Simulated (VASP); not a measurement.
# H19C2NO8 in VASP: notebook, part 2 of 3

VASP 6.6.1. Earlier steps stand in the parts before.

## (4) Single point, LDA

Contents of INCAR:

```
SYSTEM = H19C2NO8
ALGO = Normal
EDIFF = 1E-7
ENCUT = 520
GGA = CA
ISIF = 2
ISMEAR = -1
LASPH = .True.
LCHARG = .False.
LREAL = Auto
LWAVE = .False.
NBANDS = 61
NELM = 100
PREC = Accurate
SIGMA = 0.02
```

Contents of KPOINTS:

```
k-points
0
Gamma
  1 1 1
  0 0 0
```

Contents of POSCAR:

```
H19C2NO8
1.0
    6.8894190000      0.0000000000      0.0000000000
    0.0000000000      6.8894190000      0.0000000000
    0.0000000000      0.0000000000      6.8894190000
O H C N
8 19 2 1
Direct
    0.6072210153      0.4222417014      0.9702124374
    0.9343603575      0.5380279527      0.0200597467
    0.0308444007      0.1864163001      0.9676723102
    0.7235007771      0.0659416999      0.8076443021
   -0.0756812730      0.7394382603      0.7253296686
    0.3736164109      0.6964593096     -0.0055592496
    0.4303991382      0.0723137902      1.0122624274
    0.9740008555      0.5051659654      0.4057816777
    0.5304220864      0.3145693418      1.0282434557
    0.5161973746      0.5438629876      0.9780215139
    0.9436499653      0.5710060602      0.1589248672
    0.7859879041      0.4693719456      0.0165180837
    0.0290300242      0.3348613287      0.9870063063
    0.0239497699      0.1421455133      1.0980026037
    0.8566324678      0.1121865284      0.8559212323
    0.7513550852     -0.0424709253      0.7144288945
    0.0386244471      0.8088925931      0.7345612163
   -0.1012131792      0.6743674612      0.8538601005
    0.4065509733      0.8337422938      0.0299009249
    0.2688035087      0.6509257167      0.0776117696
    0.3007800803      0.1189505240      0.9588036379
    0.5504528031      0.0774956495      0.9089300564
    0.9684996659      0.5921834628      0.5271562087
    1.0457340452      0.3860702913      0.4395290808
    0.5073867622      0.3600013296      0.4771955371
    0.3524390083      0.3554871608      0.6762834428
    0.5172860005      0.1573862760      0.6360913743
    0.4181049229      0.2576559794      0.5609036118
    0.2678019729      0.1668065188      0.4512281805
    0.1444679152      0.1065837337      0.3539630846
```

Run with:

```
> cat potpaw_LDA.64/O/POTCAR potpaw_LDA.64/H/POTCAR potpaw_LDA.64/C/POTCAR potpaw_LDA.64/N/POTCAR > POTCAR
> mpirun -np 1 vasp_gam > vasp.out
```

Run time: 36 s. Hardware: 1 thread of Intel Xeon Platinum 8259CL at 2.50GHz (Skylake/Cascade Lake), shared host; peak memory 0.3 GiB.

The run converged. Its results:

| Property | Result |
| --- | --- |
| Free energy | -163.3583 eV |
| Pressure | 0.2 GPa |
| Largest force | 3.402 eV/Å |
| Band gap on the k mesh | 4.75 eV, direct |

Forces on the atoms (eV/Å):
```
O   -0.551  0.332  0.100
O   -0.557 -0.468  0.160
O    0.798  0.741 -1.739
O    0.176 -0.529 -1.272
O   -2.722 -0.979 -1.791
O   -0.165 -0.432 -0.128
O   -0.266  0.448 -0.692
O    0.212  0.671  0.770
H    0.252 -0.479 -0.010
H    0.276 -0.124  0.031
H    0.270 -0.068  0.769
H    0.334  0.325 -0.315
H   -0.518  0.106 -0.281
H    0.089 -0.977  2.026
H   -0.210  0.255  0.399
H    0.093  0.052  0.834
H    2.659  1.515  0.409
H    0.602 -0.401  0.537
H   -0.050  0.800 -0.068
H   -0.272  0.086  0.065
H    0.824 -0.424  0.361
H   -0.726 -0.316  0.705
H   -0.223 -0.548 -0.535
H   -0.339  0.223 -0.177
H    0.090 -0.158 -0.448
H    0.211 -0.658 -0.420
H    0.120 -0.070  0.000
C   -0.652  0.832  0.864
C    0.443  0.409 -0.187
N   -0.200 -0.162  0.036
```

Stress tensor (GPa, compression positive):
```
-0.23  0.63  0.24
 0.63  0.39 -1.10
 0.24 -1.10  0.40
```

Levels at points of the mesh, in eV from the valence-band top:
```tsv
k point	band 36	band 37	band 38	band 39	band 40	band 41	band 42	band 43	band 44	band 45
(0.00, 0.00, 0.00)	-0.53	-0.24	-0.19	-0.11	0.00	4.75	5.82	5.86	7.48	7.72
```

Caveat: the standard files for N, O and F lose accuracy on very short bonds. A hybrid or GW would open this gap; LDA tends to underestimate it.

## (5) Single point, LDA

Contents of INCAR:

```
SYSTEM = H19C2NO8
  ALGO = Normal
  EDIFF = 1E-7
  ENCUT = 520
  ISIF = 2
  ISMEAR = -1
  LASPH = .True.
  LCHARG = .False.
  LREAL = Auto
  LWAVE = .False.
  NBANDS = 61
  NELM = 80
  PREC = Accurate
  SIGMA = 0.02
```

KPOINTS is that of step 4.

Contents of POSCAR:

```
H19C2NO8
1.0
    6.8894190000      0.0000000000      0.0000000000
    0.0000000000      6.8894190000      0.0000000000
    0.0000000000      0.0000000000      6.8894190000
O H C N
8 19 2 1
Direct
    0.5753605638      0.5571151936      0.8976373770
    0.9290188331      0.5376795924      0.0187098506
    0.0856240563      0.1954010926      0.9229660730
    0.7813576152      0.0337909481      0.7901827426
    0.0279849433      0.7168383865      0.6242471245
    0.2886019852      0.7136015388      0.1460790816
    0.4767746017      0.0300315600      1.0019857988
    0.8130584016      0.4345794616      0.3584337083
    0.5808762684      0.4222707314      0.9368859696
    0.4938878010      0.6172654037      1.0057016419
    0.8640786690      0.5067335867      0.1497368646
    0.8205626628      0.6056243640     -0.0513976578
    0.0154149428      0.3261813514      0.9476415936
    0.1111704775      0.1337268063      1.0547623827
    0.8893638201      0.0849563657      0.8648769947
    0.8268186330     -0.0646353488      0.6947175081
    0.0933170127      0.7154014003      0.4987793601
    0.1027372555      0.6433488804      0.7140224742
    0.3496376110      0.8393596035      0.0990794724
    0.1447872455      0.7068810882      0.1171361475
    0.3788853603      0.1035210661      0.9388890413
    0.5842147212      0.0112201043      0.9016870653
    0.8491136916      0.4839595327      0.4867899601
    0.8862576075      0.3103164432      0.3466039734
    0.3899748295      0.3775064341      0.4399064711
    0.2810541789      0.2917952878      0.6724224496
    0.4901719579      0.1834116926      0.5480433111
    0.3514084424      0.2475680460      0.5197535525
    0.2353173758      0.1451646358      0.3865783167
    0.1162217017      0.0744910420      0.2913308074
```

Run with:

```
> cat potpaw_LDA.64/O/POTCAR potpaw_LDA.64/H/POTCAR potpaw_LDA.64/C/POTCAR potpaw_LDA.64/N/POTCAR > POTCAR
> mpirun -np 1 vasp_gam > vasp.out
```

It took 38 s on 1 thread of Intel Xeon Platinum 8259CL at 2.50GHz (Skylake/Cascade Lake), shared host; peak memory 0.3 GiB.

Results (log left out):

```yaml
Free_energy: -162.5378 eV
Pressure: -1.0 GPa
Largest_force: 2.787 eV/Å
Band_gap_on_the_k_mesh: 4.28 eV, direct
```

Forces in eV/Å, atoms in the order of the input:
```
O   -0.594  0.849  0.617
O    0.005  0.261  0.409
O    0.050  0.394  0.424
O   -1.973 -1.188 -1.569
O   -1.332  0.522 -0.915
O   -0.238  0.021 -0.048
O    0.855 -0.953  0.653
O    0.298 -1.068 -0.085
H    0.095 -0.600  0.003
H   -0.128 -0.286 -0.765
H    0.607  0.297 -0.338
H   -0.074 -0.506 -0.066
H    0.564 -0.296  0.220
H   -0.362  0.478 -0.389
H    1.637  0.435  0.299
H    0.236  0.347  0.711
H    0.314  0.115 -0.207
H    0.852 -0.636  1.040
H   -0.427 -0.059  0.073
H    1.081 -0.087 -0.268
H   -1.433  0.922 -0.733
H    0.320  0.066  0.296
H    0.070  0.541  0.178
H   -0.348  0.266  0.096
H    0.201  1.038 -0.096
H    0.353 -0.853 -1.893
H    0.925 -0.803  0.272
C   -0.690  1.044  1.425
C   -0.671 -0.165  1.016
N   -0.195 -0.096 -0.361
```

Stress tensor (GPa, compression positive):
```
-0.23  0.17  2.34
 0.17 -0.86 -0.65
 2.34 -0.65 -1.85
```

Levels at points of the mesh, in eV from the valence-band top:
```csv
k point,band 38,band 39,band 40,band 41,band 42,band 43
"(0.00, 0.00, 0.00)",-0.36,-0.27,0.00,4.28,5.25,5.59
```

Caveat: the standard files for N, O and F lose accuracy on very short bonds.

## (6) Single point, LDA

Contents of INCAR:

```
PREC = Accurate ; ENCUT = 520
EDIFF = 1E-6 ; ISMEAR = -1
SIGMA = 0.02 ; LREAL = Auto
LASPH = T ; NELM = 100
ALGO = Fast ; ISIF = 2
LWAVE = F ; LCHARG = F
GGA = CA ; NBANDS = 61
```

Contents of KPOINTS:

```
regular mesh
0
Gamma
  1 1 1
```

Contents of POSCAR:

```
H19C2NO8
1.0
    6.8894190000      0.0000000000      0.0000000000
    0.0000000000      6.8894190000      0.0000000000
    0.0000000000      0.0000000000      6.8894190000
O H C N
8 19 2 1
Direct
    0.5868129083      0.5393343038      0.9225015927
    0.9565973560      0.5486093965      0.0259963866
    0.1099221865      0.2067808621      0.9557700003
    0.7891812067      0.0529217340      0.7778159523
    0.0138182915      0.6918435357      0.6096885674
    0.3282569982      0.6820459026      0.1178618981
    0.4580792662      0.0156471830      1.0244114925
    0.8148002030      0.4361470829      0.3567789969
    0.5618180575      0.3995402225      0.9269141563
    0.4686461950      0.6078016158      0.9875723918
    0.8940521690      0.5252982871      0.1588232622
    0.8337422938      0.5783071112     -0.0553602561
    0.0697301180      0.3478087194      0.9657998737
    0.0870465274      0.1681999600      1.0867824994
    0.9179003338      0.0862046567      0.8298087255
    0.8136970621     -0.0729959957      0.7088551299
    0.0833161693      0.7972370384      0.5525139348
    0.0654917345      0.6905516996      0.7436040688
    0.3651977039      0.8278201689      0.1151766208
    0.1778088980      0.6670518951      0.0915461812
    0.3626140317      0.1086738954      1.0043662608
    0.5746202982      0.0323684769      0.9448692263
    0.8474589802      0.5060513811      0.4746989550
    0.8395773287      0.3013026207      0.4114570474
    0.4229529370      0.4061880980      0.5026113232
    0.3073553808      0.2696744094      0.6780107292
    0.5070384019      0.1637438513      0.5562733229
    0.3722374848      0.2511387390      0.5280125944
    0.2367253320      0.1542220033      0.4051139871
    0.1197923947      0.0716315846      0.3167756236
```

Potentials or basis: VASP PAW LDA potentials, release 64 (O, H, C, N).

Run with:

```
> cat potpaw_LDA.64/O/POTCAR potpaw_LDA.64/H/POTCAR potpaw_LDA.64/C/POTCAR potpaw_LDA.64/N/POTCAR > POTCAR
> mpirun -np 1 vasp_gam > vasp.out
```

Run time: 34 s. Hardware: 1 thread of Intel Xeon Platinum 8259CL at 2.50GHz (Skylake/Cascade Lake), shared host; peak memory 0.28 GiB.

It converged, with:

```
Free energy            : -162.6719 eV
Pressure               : -1.3 GPa
Largest force          : 3.290 eV/Å
Band gap on the k mesh : 4.14 eV, direct
```

Forces in eV/Å, atoms in the order of the input:
```
O    0.503 -0.243 -0.862
O   -0.544  0.638 -0.459
O    0.505  0.748 -2.012
O   -0.526 -1.157 -0.830
O   -0.514 -0.545  1.301
O   -2.303  0.785  0.164
O    1.832 -2.009  1.160
O    0.048 -1.982  0.889
H    0.120  0.225  0.097
H    0.060 -0.347  0.288
H    0.378 -0.352 -0.217
H    0.283 -0.437  0.745
H   -0.348  0.250 -0.173
H   -0.277 -1.107  1.856
H    0.623  0.683  0.615
H   -0.292  0.559  0.362
H    0.582  0.946 -1.113
H   -0.279 -0.372 -0.074
H   -0.156 -0.895 -0.377
H    1.919  0.107  0.183
H   -2.229  2.255 -0.876
H    0.553  0.082 -0.498
H    0.339  1.294  0.440
H   -0.268  0.908 -1.212
H   -0.530 -0.951 -0.770
H   -0.144 -0.406 -0.484
H   -0.396  0.132 -0.341
C    0.690  0.613  1.522
C    0.621  0.760  0.547
N   -0.249 -0.182  0.130
```

Stress tensor (GPa, compression positive):
```
-2.31 -0.84 -0.55
-0.84 -1.15 -0.55
-0.55 -0.55 -0.32
```

Levels at points of the mesh, in eV from the valence-band top:
```
           k point  band 37  band 38  band 39  band 40  band 41  band 42  band 43  band 44
(0.00, 0.00, 0.00)    -0.90    -0.57    -0.16     0.00     4.14     5.06     5.32     6.83
```

Caveat: the standard files for N, O and F lose accuracy on very short bonds. LDA gaps usually lie below the measured ones, often by a third to a half.

(Part 2 of 3 ends here.)
